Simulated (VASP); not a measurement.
These are LDA (Ceperley-Alder, Perdew-Zunger), VASP's LDA PAW potentials (set 64) (plane waves; VASP 6.6.1) values and carry that method's errors.

VASP input:

**KPOINTS**
```
k-points along high-symmetry lines
15
Line-mode
Reciprocal
  0.000000   0.000000   0.000000 ! GAMMA
  0.500000   0.000000   0.500000 ! X

  0.500000   0.000000   0.500000 ! X
  0.625000   0.250000   0.625000 ! U

  0.375000   0.375000   0.750000 ! K
  0.000000   0.000000   0.000000 ! GAMMA

  0.000000   0.000000   0.000000 ! GAMMA
  0.500000   0.500000   0.500000 ! L

  0.500000   0.500000   0.500000 ! L
  0.500000   0.250000   0.750000 ! W

  0.500000   0.250000   0.750000 ! W
  0.500000   0.000000   0.500000 ! X
```

**POSCAR**
```
HfC
3.2365220
  0.0000000000   0.7071067400   0.7071067400
  0.7071067400   0.0000000000   0.7071067400
  0.7071067400   0.7071067400   0.0000000000
Hf C
1 1
direct
  0.0000000000   0.0000000000   0.0000000000
  0.5000000000   0.5000000000   0.5000000000
```

INCAR:
```
SYSTEM = HfC
PREC = Accurate
ENCUT = 520
EDIFF = 1E-7
NELM = 100
ALGO = Normal
LREAL = .FALSE.
LASPH = .TRUE.
ISMEAR = 0
SIGMA = 0.05
LMAXMIX = 6
LWAVE = .FALSE.
LCHARG = .FALSE.
LORBIT = 11
ICHARG = 11
```

POTCAR, in this order: Hf_pv C (LDA.64 set). Program: vasp_std. Read from the step before: CHGCAR.

The resulting files:

**OUTCAR**
```
 ion  position               nearest neighbor table
   1  0.000  0.000  0.000-   2 2.29   2 2.29   2 2.29   2 2.29   2 2.29   2 2.29
   2  0.500  0.500  0.500-   1 2.29   1 2.29   1 2.29   1 2.29   1 2.29   1 2.29
  LATTYP: Found a face centered cubic cell.
 ALAT       =     4.5771330408
 Subroutine PRICEL returns:
 Original cell was already a primitive cell.
 Subroutine GETGRP returns: Found 48 space group operations
The static configuration has the point symmetry O_h .
The dynamic configuration has the point symmetry O_h .
 Subroutine INISYM returns: Found 48 space group operations
   k-points           NKPTS =     90   k-points in BZ     NKDIM =     90   number of bands    NBANDS=     11
   number of dos      NEDOS =    301   number of ions     NIONS =      2
   total plane-waves  NPLWV =  13824
   dimension x,y,z NGX =    24 NGY =   24 NGZ =   24
   dimension x,y,z NGXF=    48 NGYF=   48 NGZF=   48
   ions per type =               1   1
   PREC   = accura    normal or accurate (medium, high low for compatibility)
   ISTART =      0    job   : 0-new  1-cont  2-samecut
   ICHARG =     11    charge: 1-file 2-atom 10-const
   ISPIN  =      1    spin polarized calculation?
   LNONCOLLINEAR =      F non collinear calculations
   LSORBIT =      F    spin-orbit coupling
   INIWAV =      1    electr: 0-lowe 1-rand  2-diag
   ENCUT  =  520.0 eV  38.22 Ry    6.18 a.u.   6.02  6.02  6.02*2*pi/ulx,y,z
...
```

**OSZICAR**
```
       N       E                     dE             d eps       ncg     rms          rms(c)
DAV:   1     0.232528720732E+02    0.23253E+02   -0.79161E+03  1988   0.121E+03
DAV:   2    -0.183021841393E+02   -0.41555E+02   -0.39321E+02  2573   0.213E+02
DAV:   3    -0.197806945781E+02   -0.14785E+01   -0.14005E+01  2541   0.285E+01
DAV:   4    -0.198044396725E+02   -0.23745E-01   -0.23682E-01  2413   0.327E+00
DAV:   5    -0.198048588300E+02   -0.41916E-03   -0.41892E-03  2599   0.332E-01
DAV:   6    -0.198048681725E+02   -0.93425E-05   -0.93424E-05  2532   0.393E-02
DAV:   7    -0.198048685809E+02   -0.40843E-06   -0.40904E-06  2618   0.573E-03
DAV:   8    -0.198048685904E+02   -0.94933E-08   -0.93430E-08  1803   0.894E-04
   1 F= -.19804869E+02 E0= -.19804275E+02  d E =-.118629E-02
```

OUTCAR:
```
 val. band max:        6.5578483434   @ k =   0.5625   0.1250   0.5625

 cond. band min:       6.5996283158   @ k =   0.0714   0.0000   0.0714



 k-point     1 :       0.0000    0.0000    0.0000
  band No.  band energies     occupation
      1     -22.9465      2.00000
      2     -22.9465      2.00000
      3     -22.9465      2.00000
      4      -6.1515      2.00000
      5       7.2797      0.00000
      6       7.2797      0.00000
      7       7.2797      0.00000
      8       7.5409      0.00000
      9       7.5409      0.00000
     10       7.5409      0.00000
     11       9.6980      0.00000

 k-point     2 :       0.0357    0.0000    0.0357
  band No.  band energies     occupation
      1     -22.9571      2.00000
      2     -22.9501      2.00000
      3     -22.9501      2.00000
      4      -6.1045      2.00000
      5       6.8428      0.00000
      6       6.9566      0.00000
      7       6.9566      0.00000
      8       7.4736      0.00000
      9       7.9306      0.00000
     10       7.9306      0.00000
     11       9.7191      0.00000

 k-point     3 :       0.0714    0.0000    0.0714
  band No.  band energies     occupation
      1     -22.9881      2.00000
      2     -22.9606      2.00000
      3     -22.9606      2.00000
      4      -5.9665      2.00000
      5       5.9858      2.00000
      6       6.5996      0.29239
      7       6.5996      0.29238
      8       7.2832      0.00000
      9       8.4848      0.00000
     10       8.4848      0.00000
     11       9.7814      0.00000

 k-point     4 :       0.1071    0.0000    0.1071
  band No.  band energies     occupation
      1     -23.0372      2.00000
      2     -22.9776      2.00000
      3     -22.9776      2.00000
      4      -5.7469      2.00000
      5       5.0771      2.00000
      6       6.3084      2.00000
      7       6.3084      2.00000
      8       6.9986      0.00000
      9       9.0962      0.00000
     10       9.0962      0.00000
...
```

The density is held fixed in this step, so its total energy and stress have no physical meaning. Unless said otherwise, spin-orbit coupling is left out, though it shifts the bands of the heavy elements here.

The compound is HfC in the rock salt structure. It was relaxed first. It is a metal here: the "val. band max" and "cond. band min" in OUTCAR are just the levels nearest the Fermi level on either side among the k-points of the path, and don't bound a gap. The Fermi level and occupations of this step come from the path alone, not from a uniform mesh.
